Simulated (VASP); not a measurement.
Calculation: PBE GGA, VASP's PBE PAW potentials (set 64) (plane waves; VASP). Each cell was relaxed at this level, without spin-orbit coupling.

**Question.** Which of these comes out without a gap?
A) CdSe, P6_3mc (186)
B) MoSe2, P6_3/mmc (194)
C) Li2S, Fm-3m (225)
D) Ag2O, Pn-3m (224)

**Answer.** D, Ag2O, Pn-3m (224). The others have gaps of 0.55 eV (CdSe, P6_3mc (186)), 1.18 eV (MoSe2, P6_3/mmc (194)), 3.39 eV (Li2S, Fm-3m (225)).
